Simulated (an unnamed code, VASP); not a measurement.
# Cross-check of Li46La3Be23F101 between VASP and the unnamed code, part 2 of 2

Aim: how closely do two programs agree when they are given the same cell, functional and k mesh? Of the first pair: The structure shown is frame 730 of the unnamed code's trajectory.

VASP 6.6.1 and the unnamed code.

So far. Step 3 (VASP: single point, PBE, pair 1): The run ends at a pressure of -0.26 GPa, with forces up to 4.4 eV/Å.

## Step 6: VASP: single point, PBE, pair 2 (continued)

Level of this step: PBE; plane waves and PAW (Be, F, La, Li_sv) (VASP).

OUTCAR, selected parts (step 6):

```text
  FREE ENERGIE OF THE ION-ELECTRON SYSTEM (eV)
  ---------------------------------------------------
  free  energy   TOTEN  =      -881.3471867714 eV

  energy  without entropy=     -881.3471867212  energy(sigma->0) =     -881.34718675
```

The run ends at a pressure of -0.89 GPa, with forces up to 4.9 eV/Å.

## Step 7: Comparison

Forces on 9 of the 173 atoms, those with the largest forces and the largest differences (eV/Å; atoms numbered as in POSCAR):

```tsv
atom	unnamed code x, y, z	VASP x, y, z
Be3	-1.798, 0.556, -4.469	-1.738, 0.504, -4.344
Be4	0.618, 4.129, 1.217	0.614, 4.111, 1.243
Be23	-3.394, -0.622, -0.850	-3.371, -0.646, -0.796
F26	-1.789, 1.942, 0.843	-1.886, 2.001, 0.900
F29	-2.542, -0.392, -2.034	-2.501, -0.390, -1.990
F74	3.477, 0.070, 2.408	3.475, 0.084, 2.412
F82	-1.779, 2.921, -1.786	-1.748, 2.896, -1.769
F91	1.400, -1.329, 4.590	1.364, -1.312, 4.493
Li158	1.541, -0.293, -1.059	1.622, -0.354, -1.140
```

The forces differ by 27 meV/Å r.m.s., which is 2.9 % of the r.m.s. force of 0.911 eV/Å (both taken over all components).

## Step 8: unnamed code: dynamics, PBE

One frame of this run of dynamics is then solved in both programs, so the motion causes no difference.

The structure compared here is frame 1900 of the unnamed code's trajectory.

This is the run of step 2 again, met here at its other cell.

## Step 9: VASP: single point, PBE, pair 3

The same cell, functional, mesh and smearing now go to VASP, with its own data sets.

The input, INCAR:

```
SYSTEM = Li46La3Be23F101
PREC = Accurate
ENCUT = 650
EDIFF = 1E-06
NELM = 200
ISMEAR = -1
SIGMA = 0.092
LREAL = Auto
ALGO = Normal
GGA = PE
NBANDS = 583
LASPH = .TRUE.
LORBIT = 11
LWAVE = .FALSE.
LCHARG = .FALSE.
ISIF = 2
GGA_COMPAT = .FALSE.
EFERMI = MIDGAP
LMAXMIX = 6
```

The input, POSCAR:

```
Li46La3Be23F101
1.0
   13.2136000000      0.0000000000      0.0000000000
    0.0000000000     13.2136000000      0.0000000000
    0.0000000000      0.0000000000     13.2136000000
Be F La Li
23 101 3 46
Direct
    0.3889174790      0.3925500999      0.3532723860
    0.4166162136      0.0589544106      0.3831658291
    0.0770721075      0.5633589635      0.1434128474
    0.7471847188      0.0267905794      0.3484288914
    0.0924804747      0.3121026821      0.4327359690
    0.8613095598      0.8926863232      0.0474511110
    0.2117515287      0.9960949325      0.1377368772
    0.6752134165      0.3454773869      0.6105073561
    0.0861990676      0.7929708785      0.6925440455
    0.2114488103      0.7080583641      0.0260337834
    0.3141460314      0.1064812012      0.5290761034
    0.7715535509      0.6749863777      0.6369195374
    0.9578767331      0.6939819580      0.7321244778
    0.5194647938      0.8223345644      0.6438820609
    0.2665435612      0.2656354059      0.8152963613
    0.4801870800      0.0266392202      0.8305836411
    0.7197887025      0.4522613065      0.9055064479
    0.8406944360      0.6426711873      0.4172216504
    0.5209783859      0.3582672398      0.0894532905
    0.5931010474      0.4737543137      0.4144215051
    0.1654356118      0.8924138766      0.9365350851
    0.9850154386      0.3625809772      0.0513107707
    0.3407852516      0.5774353696      0.6075558515
    0.5144699401      0.7813918993      0.3388175819
    0.6939062784      0.0227795605      0.4449960647
    0.5369467821      0.9359750560      0.8729339468
    0.0311043168      0.3644729672      0.9576194224
    0.4117727190      0.7923654417      0.6752134165
    0.7904734516      0.7175183145      0.3575861234
    0.5551855664      0.0264878610      0.1244172671
[... 137 atom lines left out ...]
    0.1957074529      0.3780952958      0.2887176848
    0.4900254283      0.9599200823      0.0382181994
    0.9643851789      0.0223254828      0.2271144881
    0.2918205485      0.3521674638      0.5996094932
    0.3571623176      0.3788520918      0.9055821275
    0.0236423079      0.7883998305      0.4471150935
```

The input, KPOINTS:

```
Automatic mesh
0
Gamma
1 1 1
0 0 0
```

PAW data sets: Be, F, La and Li_sv (PBE family, release 64).

Command:

```console
$ export OMP_NUM_THREADS=3
$ mpirun -np 1 vasp_gam
```

Output:

```text
[... set-up lines as in an earlier step ...]
 entering main loop
       N       E                     dE             d eps       ncg     rms          rms(c)
DAV:   1     0.207378759489E+05    0.20738E+05   -0.48157E+05  1206   0.220E+03
DAV:   2     0.231339482481E+04   -0.18424E+05   -0.17246E+05  1398   0.680E+02
DAV:   3    -0.626852041650E+03   -0.29402E+04   -0.27799E+04  1262   0.274E+02
DAV:   4    -0.910181928714E+03   -0.28333E+03   -0.27903E+03  1462   0.846E+01
[...]
DAV:  20    -0.879656944653E+03    0.51215E-05   -0.17608E-05  1708   0.129E-02    0.534E-03
DAV:  21    -0.879656943875E+03    0.77723E-06   -0.11843E-05  1604   0.685E-03    0.421E-03
DAV:  22    -0.879656942969E+03    0.90621E-06   -0.13878E-06   924   0.347E-03
   1 F= -.87965694E+03 E0= -.87965694E+03  d E =-.219393E-07
```

Parts of OUTCAR (step 9):

```text
  FREE ENERGIE OF THE ION-ELECTRON SYSTEM (eV)
  ---------------------------------------------------
  free  energy   TOTEN  =      -879.6569429691 eV

  energy  without entropy=     -879.6569429472  energy(sigma->0) =     -879.65694296
```

The run ends at a pressure of -0.52 GPa, with forces up to 5.1 eV/Å.

## Step 10: Differences

Forces on 8 of the 173 atoms, those with the largest forces and the largest differences (eV/Å; atoms numbered as in POSCAR):

```tsv
atom	unnamed code x, y, z	VASP x, y, z
Be1	-2.957, -0.985, 0.503	-2.792, -0.890, 0.533
Be13	-4.275, 0.394, 0.078	-4.237, 0.304, 0.047
Be22	-1.688, -0.825, 2.756	-1.655, -0.814, 2.660
F46	3.870, -1.817, -0.506	3.819, -1.831, -0.484
F67	-0.291, -3.070, -1.610	-0.360, -3.267, -1.653
F70	5.168, -0.755, 0.335	5.009, -0.725, 0.323
Li145	0.332, 2.692, 1.085	0.385, 2.907, 1.126
Li153	-2.078, 1.566, 1.746	-2.157, 1.681, 1.862
```

The forces differ by 33 meV/Å r.m.s., which is 3.8 % of the r.m.s. force of 0.888 eV/Å (both taken over all components).

## Step 11: Results

```yaml
r_m_s_force_difference_single_point_pbe_pair_1: 3.5 % of the r.m.s. force
r_m_s_force_difference_single_point_pbe_pair_2: 2.9 % of the r.m.s. force
r_m_s_force_difference_single_point_pbe_pair_3: 3.8 % of the r.m.s. force
```

**Reading.** The r.m.s. force difference is 3.8 % of the r.m.s. force (single point, PBE, pair 3), beyond the 3 % picked in this series as the mark of a large difference. What causes the difference of the single point, PBE, pair 1 pair stays open here. What causes the difference of the single point, PBE, pair 3 pair stays open here. Such differences can come from data sets, numerical settings and the points named under the comparisons, not from the functional's error against experiment.

[Lines on the potential files, build, host, timing and source positions are cut from VASP's logs without a mark.]

[Logs are printed without paths, hosts, clocks, repeated set-up lines and the standing remarks that a program may print on its own settings, such as how far it seeks lower states.]

[Hosts, paths, dates, database ids (printed as entryN), source tags and the programs' standing remarks are cut or masked in the printed files.]

[VASP runs that did not converge can be left out without a line of their own.]
